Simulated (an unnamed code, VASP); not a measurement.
# Sr10Li26Si20O63 (glassy 47SiO2-23SrO-30Li2O (mol %)) in two plane-wave programs, part 2 of 2

One calculation is typed for both programs; each brings its own data sets. How far apart do they land? Of the first pair: The structure shown is the start of the unnamed-code relaxation below; VASP solves that cell, so the two are compared at the walk's first step.

VASP 6.6.1 and the unnamed code.

So far. Step 4 (Differences): The forces differ by 21 meV/Å r.m.s., which is 1.5 % of the r.m.s. force of 1.410 eV/Å (both taken over all components). Step 5 (unnamed code: relaxation, revPBE): This is the run of step 2 again, met here at its other cell.

## (6) VASP: single point, revPBE, relaxed cell, pair 2

Level of this step: revPBE; plane waves and PAW (Si, Sr_sv, Li_sv, O) (VASP).

The same cell, functional and mesh now go to VASP, with its own data sets.

File INCAR:

```
SYSTEM = Sr10Li26Si20O63
PREC = Accurate
ENCUT = 750
EDIFF = 1E-06
NELM = 120
ISMEAR = 0
SIGMA = 0.01
LREAL = Auto
ALGO = Normal
GGA = RE
NBANDS = 416
LORBIT = 11
LWAVE = .FALSE.
LCHARG = .FALSE.
ISIF = 2
LASPH = .TRUE.
GGA_COMPAT = .FALSE.
EFERMI = MIDGAP
NCORE = 4
```

File POSCAR:

```
Sr10Li26Si20O63
1.0
   11.3881550000      0.0057490000     -0.2365080000
    0.0057490000     11.8760090000      0.1685130000
   -0.2365080000      0.1685130000     11.4888020000
Si Sr Li O
20 10 26 63
Direct
    0.6511600000      0.8087600000      0.8386800000
    0.7944200000      0.3823500000      0.5549600000
    0.8808500000      0.2537600000      0.7930400000
    0.1637500000      0.7502100000      0.3898100000
    0.4399000000      0.1346400000      0.5306900000
    0.9047400000      0.9045900000      0.1090300000
    0.5890300000      0.0856800000      0.3085800000
    0.4609700000      0.4902000000      0.8892800000
    0.0750300000      0.1895700000      0.2235300000
    0.3351500000      0.2619800000      0.9317200000
    0.2267600000      0.3954900000      0.2997700000
    0.7513300000      0.5141800000      0.2310700000
    0.8946100000      0.6412400000      0.0598200000
    0.1043300000      0.8597400000      0.7429200000
    0.4355900000      0.7020600000      0.3664000000
    0.0157700000      0.0948600000      0.6338800000
    0.3025500000      0.3846800000      0.5668800000
    0.1405300000      0.6294200000      0.1660700000
    0.7348100000      0.0354700000      0.9119300000
    0.8596600000      0.7186400000      0.6839100000
    0.3949700000      0.9875100000      0.7697400000
    0.9242400000      0.8796900000      0.4498900000
    0.6022500000      0.2668800000      0.8034300000
    0.5303500000      0.4040500000      0.4329200000
    0.3934300000      0.6688000000      0.6447100000
    0.6598400000      0.8067800000      0.1890300000
    0.8421300000      0.2685600000      0.0883600000
    0.6273900000      0.9008200000      0.5659000000
    0.3955500000      0.7276500000      0.9939900000
    0.1449400000      0.0460900000      0.9614800000
[... 83 atom lines left out ...]
    0.3050000000      0.7341600000      0.4372000000
    0.1734000000      0.7381600000      0.2467200000
    0.8617900000      0.7774800000      0.0632600000
    0.7236500000      0.9326100000      0.8191600000
    0.5114200000      0.0090100000      0.2183800000
    0.9909100000      0.1975900000      0.7293000000
```

File KPOINTS:

```
Automatic mesh
0
Gamma
1 1 1
0 0 0
```

The projector-augmented-wave data sets are Si, Sr_sv, Li_sv and O (PBE family, release 64).

The run is started by

```bash
mpirun -np 16 vasp_gam
```

What it wrote:

```text
[banner, memory and clock lines left out]
running   16 mpi-ranks, on    1 nodes
[...]
[... a notice as in an earlier step ...]

 LDA part: xc-table for (Slater+PW92), standard interpolation
 POSCAR, INCAR and KPOINTS ok, starting setup
[...]
entering main loop
       N       E                     dE             d eps       ncg     rms          rms(c)
DAV:   1     0.829489224206E+04    0.82949E+04   -0.43424E+05   832   0.211E+03
DAV:   2     0.237336495729E+02   -0.82712E+04   -0.78148E+04  1000   0.501E+02
DAV:   3    -0.801598821814E+03   -0.82533E+03   -0.81850E+03  1008   0.163E+02
DAV:   4    -0.869147361449E+03   -0.67549E+02   -0.67228E+02  1352   0.354E+01
[...]
DAV:  20    -0.765277231042E+03   -0.20137E-05   -0.93360E-06   880   0.935E-03    0.477E-03
DAV:  21    -0.765277232125E+03   -0.10830E-05   -0.70912E-06  1040   0.497E-03    0.466E-03
DAV:  22    -0.765277232338E+03   -0.21380E-06   -0.14065E-06   640   0.220E-03
   1 F= -.76527723E+03 E0= -.76527723E+03  d E =0.000000E+00
```

From OUTCAR (step 6):

```text
  Total       -0.6054886     -0.9344641     -0.9788415      0.0113405      0.2302879     -0.2969389
  in kB       -0.6247328     -0.9641641     -1.0099519      0.0117010      0.2376072     -0.3063765
  external PRESSURE =      -0.8662829 kB  Pullay stress =       0.0000000 kB

 POSITION                                       TOTAL-FORCE (eV/Angst)
 -----------------------------------------------------------------------------------
      7.22181      9.74991      9.61771         0.032286     -0.015582     -0.047451
      8.91792      4.63888      6.25237        -0.002185     -0.007688      0.049300
      9.84515      3.15236      8.94551        -0.025948     -0.028047     -0.012447
[...]
7.71846      0.27599      4.39701         0.001202      0.019027     -0.019561
      9.43000     11.87965      0.22801        -0.017245     -0.034917     -0.014153
      7.52893      2.13833      2.52181        -0.003636      0.015704     -0.008303
      7.03856      5.42744      2.63932         0.007639     -0.002269     -0.018936
      4.09790      3.16262      6.27425        -0.002037     -0.004992     -0.014065
      9.63461     10.89360      2.68609         0.021637      0.016004      0.010689
      6.66187      1.04950     10.72640        -0.024697      0.008141      0.007656
      1.15417      3.83262      3.21644         0.006742     -0.024261      0.000290
      5.89007      9.85369      8.61604         0.022025     -0.019050      0.032214
      5.94980      1.39363      7.22643         0.041544      0.005038      0.011847
[...]
-----------------------------------------------------------------------------------
    total drift:                                0.082090     -0.129480     -0.005271

  FREE ENERGIE OF THE ION-ELECTRON SYSTEM (eV)
  ---------------------------------------------------
  free  energy   TOTEN  =      -765.2772323385 eV

  energy  without entropy=     -765.2772323385  energy(sigma->0) =     -765.27723234

[... 1 part as in an earlier step ...]

[... 2 further parts left out ...]
[key lines of the parts left out:]
E-fermi :   3.8151
```

The run ends at a pressure of -0.09 GPa, with forces up to 0.084 eV/Å.

## (7) Side by side

What differs besides the data sets and the points named for the pairs above, as far as they apply: the cutoff is 420 eV in the unnamed code and 750 eV in VASP (PREC = Accurate, projectors in real space). Total energies have different zeros and are not compared.

The two programs side by side:

```
              quantity  unnamed  VASP  difference
        pressure (GPa)    0.01  -0.09       +0.10
gap on the k mesh (eV)   3.573  3.575      -0.001
```

Forces on 7 of the 119 atoms, those with the largest forces and the largest differences (eV/Å; atoms numbered as in POSCAR):

```
atom         unnamed x, y, z           VASP x, y, z
 Si5    0.005, 0.008, -0.004  -0.008, 0.067, -0.040
 Si9   -0.032, 0.013, -0.005   -0.033, 0.054, 0.007
Si11   0.008, -0.008, -0.011  -0.049, 0.051, -0.002
Si14  -0.029, -0.008, -0.015  -0.069, 0.011, -0.047
Si16   0.002, -0.012, -0.003   0.021, -0.002, 0.066
Si19    0.008, -0.021, 0.012   0.074, 0.007, -0.003
 O86   -0.009, -0.012, 0.002   -0.046, 0.018, 0.044
```

The forces differ by 19 meV/Å r.m.s., which is 89.2 % of the r.m.s. force of 0.021 eV/Å (both taken over all components). A gap on the mesh is an upper bound, since the band edges may lie between its points.

## (8) Summary of results

```
r.m.s. force difference (single point, revPBE, start cell, pair 1)   : 1.5 % of the r.m.s. force
r.m.s. force difference (single point, revPBE, relaxed cell, pair 2) : 19 meV/Å
```

What this shows: The r.m.s. force difference is 19 meV/Å (single point, revPBE, relaxed cell, pair 2), beyond the 12 meV/Å picked in this series as the mark of a large difference. What causes the difference of the single point, revPBE, relaxed cell, pair 2 pair stays open here. Such differences can come from data sets, numerical settings and the points named under the comparisons, not from the functional's error against experiment.

[Lines on the potential files, build, host, timing and source positions are cut from VASP's logs without a mark.]

[Logs are printed without paths, hosts, clocks, repeated set-up lines and the standing remarks that a program may print on its own settings, such as how far it seeks lower states.]

[Hosts, paths, dates, database ids (printed as entryN), source tags and the programs' standing remarks are cut or masked in the printed files.]

[VASP runs that did not converge can be left out without a line of their own.]
